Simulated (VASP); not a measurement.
Calculation: PBE GGA, VASP's PBE PAW potentials (set 64) (plane waves; VASP).

Input for VASP

POSCAR:
```
ZrS2
1
    1.7878639161    -3.1924444965     0.0000000000
    1.7878639161     3.1924444965     0.0000000000
    0.0000000000     0.0000000000     6.3408382011
Zr S
1 2
Direct
  1.0000000000   1.0000000000   0.0000000000
  0.3333330000   0.6666670000   0.2283806171
  0.6666670000   0.3333330000   0.7716193829
```

### INCAR
```
! general
SYSTEM   =  ZrS2
PREC     =  Accurate
ENCUT    =  480
LREAL    =  F
LASPH    =  T

! electronic loop
EDIFF    =  1E-7
NELM     =  100
ALGO     =  Normal
LMAXMIX  =  4

! smearing
ISMEAR   =  0
SIGMA    =  0.05

! functional
GGA      =  PE

! ions
ISIF     =  2

! output
LWAVE    =  F
LCHARG   =  F
```

**KPOINTS**
```
K-points
0
G
6 6 4
```

POTCAR, in this order: Zr_sv S (PBE.64 set). Program: vasp_std.

Output

**OSZICAR**
```
       N       E                     dE             d eps       ncg     rms          rms(c)
DAV:   1     0.168144192723E+03    0.16814E+03   -0.11542E+04  1504   0.129E+03
DAV:   2    -0.140455707236E+02   -0.18219E+03   -0.17977E+03  1968   0.303E+02
DAV:   3    -0.232656363449E+02   -0.92201E+01   -0.92075E+01  2728   0.653E+01
DAV:   4    -0.234509505783E+02   -0.18531E+00   -0.18528E+00  2088   0.832E+00
DAV:   5    -0.234559797717E+02   -0.50292E-02   -0.50291E-02  2504   0.110E+00    0.174E+01
DAV:   6    -0.214480319129E+02    0.20079E+01   -0.81959E+00  1816   0.163E+01    0.866E+00
DAV:   7    -0.213859585540E+02    0.62073E-01   -0.66670E-01  2280   0.491E+00    0.378E+00
DAV:   8    -0.213918749138E+02   -0.59164E-02   -0.83483E-02  2080   0.198E+00    0.740E-01
DAV:   9    -0.213925161774E+02   -0.64126E-03   -0.99983E-03  2168   0.714E-01    0.444E-01
DAV:  10    -0.213928123622E+02   -0.29618E-03   -0.18769E-03  2064   0.324E-01    0.167E-01
DAV:  11    -0.213927991834E+02    0.13179E-04   -0.15576E-04  2088   0.886E-02    0.526E-02
DAV:  12    -0.213928394792E+02   -0.40296E-04   -0.80246E-05  1712   0.608E-02    0.318E-02
DAV:  13    -0.213928389388E+02    0.54034E-06   -0.17584E-06  2328   0.807E-03    0.186E-02
DAV:  14    -0.213928401711E+02   -0.12323E-05   -0.38499E-06  2056   0.122E-02    0.249E-03
DAV:  15    -0.213928401941E+02   -0.22997E-07   -0.35624E-07  1792   0.342E-03
   1 F= -.21392840E+02 E0= -.21392840E+02  d E =-.117216E-17
```

File OUTCAR:
```
------------------------ aborting loop because EDIFF is reached ----------------------------------------
  FORCE on cell =-STRESS in cart. coord.  units (eV):
  Direction    XX          YY          ZZ          XY          YZ          ZX
  --------------------------------------------------------------------------------------
  Total        2.4249965      0.7474546      0.9498386      0.0000000      0.3366171      0.0000000
  in kB       53.6768740     16.5447776     21.0245119      0.0000000      7.4509604      0.0000000
  external PRESSURE =      30.4153878 kB  Pullay stress =       0.0000000 kB
  volume of cell :       72.38
      direct lattice vectors                 reciprocal lattice vectors
     1.787863916 -3.192444496  0.000000000     0.279663343 -0.156619794  0.000000000
     1.787863916  3.192444496  0.000000000     0.279663343  0.156619794  0.000000000
     0.000000000  0.000000000  6.340838201     0.000000000  0.000000000  0.157707856
 POSITION                                       TOTAL-FORCE (eV/Angst)
 -----------------------------------------------------------------------------------
      0.00000      0.00000      0.00000        -0.000000      0.000000      0.000000
      1.78786      1.06415      1.44812         0.000000      0.115291      0.287460
      1.78786     -1.06415      4.89271         0.000000     -0.115291     -0.287460
 -----------------------------------------------------------------------------------
    total drift:                                0.000000     -0.000000      0.000000
  FREE ENERGIE OF THE ION-ELECTRON SYSTEM (eV)
  ---------------------------------------------------
  free  energy   TOTEN  =       -21.3928401941 eV

  energy  without entropy=      -21.3928401941  energy(sigma->0) =      -21.39284019
```
(Selected blocks of OUTCAR.)

Without a dispersion term in the relaxation, distances and binding between the weakly bound layers, chains or molecules are unreliable, and so is what depends on them.

The compound is ZrS2 in the 1T layered structure. This cell was strained or had an atom moved on purpose.
